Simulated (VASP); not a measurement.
Computed with r2SCAN meta-GGA, VASP's PBE PAW potentials (set 64) (plane waves; VASP).

VASP ran on this input.

**INCAR**
```
EDIFFG = -0.01
NSW = 40   ! most ionic steps
LWAVE = .False.
ENCUT = 480
SYSTEM = ScCo
LMIXTAU = .True.
LORBIT = 10
SIGMA = 0.1   ! width (eV)
PREC = Accurate
ISIF = 3
METAGGA = R2SCAN
IBRION = 2
ALGO = Normal
LASPH = .True.   ! aspherical one-centre terms
PSTRESS = 150
ISMEAR = 1
LMAXMIX = 4   ! l cut-off of mixed one-centre charges
ISPIN = 2
LCHARG = .False.
EDIFF = 1E-7   ! SCF stop (eV)
NELM = 100
LREAL = .False.   ! projection in real space or not
```

### KPOINTS
```
K-points
0
Gamma
  10 10 10
```

File POSCAR:
```
ScCo
1
    3.0250081265     0.0000000000     0.0000000000
    0.0000000000     3.0250081265     0.0000000000
    0.0000000000     0.0000000000     3.0250081265
Sc Co
1 1
Direct
  0.5000000000   0.5000000000   0.5000000000
  0.0000000000   0.0000000000   1.0000000000
```

POTCAR, in this order: Sc_sv Co (PBE.64 set). Program: vasp_std. The INCAR's line for the spin-polarised start is left out here.

The run has a spin-polarised start.

Predict the energy per atom (σ→0), cell moment, band gap (on the k-mesh).

```json
{
  "energy per atom (σ→0)": "-1209.5 kJ/mol-atom",
  "cell_moment": "0.31 μB",
  "band gap (on the k-mesh)": "none (metal, semimetal or under 0.01 eV)"
}
```

OSZICAR:
```
...
DAV:  22    -0.250704185478E+02   -0.34595E-04   -0.86040E-04  4236   0.337E-01    0.411E-02
DAV:  23    -0.250704631371E+02   -0.44589E-04   -0.70222E-04  4756   0.269E-01    0.198E-02
DAV:  24    -0.250704598395E+02    0.32976E-05   -0.41792E-05  4634   0.639E-02    0.158E-02
DAV:  25    -0.250704656238E+02   -0.57843E-05   -0.10489E-04  4684   0.102E-01    0.585E-03
DAV:  26    -0.250704660134E+02   -0.38958E-06   -0.10341E-05  4496   0.356E-02    0.402E-03
DAV:  27    -0.250704662085E+02   -0.19508E-06   -0.66665E-06  4640   0.271E-02    0.220E-03
DAV:  28    -0.250704662978E+02   -0.89280E-07   -0.19852E-07  2944   0.468E-03
   1 F= -.22478912E+02 E0= -.22478864E+02  d E =-.224789E+02  mag=     0.3071
```

With PSTRESS set, F and E0 in the last line of OSZICAR include the PV term (an enthalpy); the energy per atom above leaves it out. The moments on Sc and Co end antiparallel.

The structure comes from a computed database's ScCo entry (Pm-3m); how it stands against other phases isn't given here. It was relaxed first under an external pressure of 15 GPa.
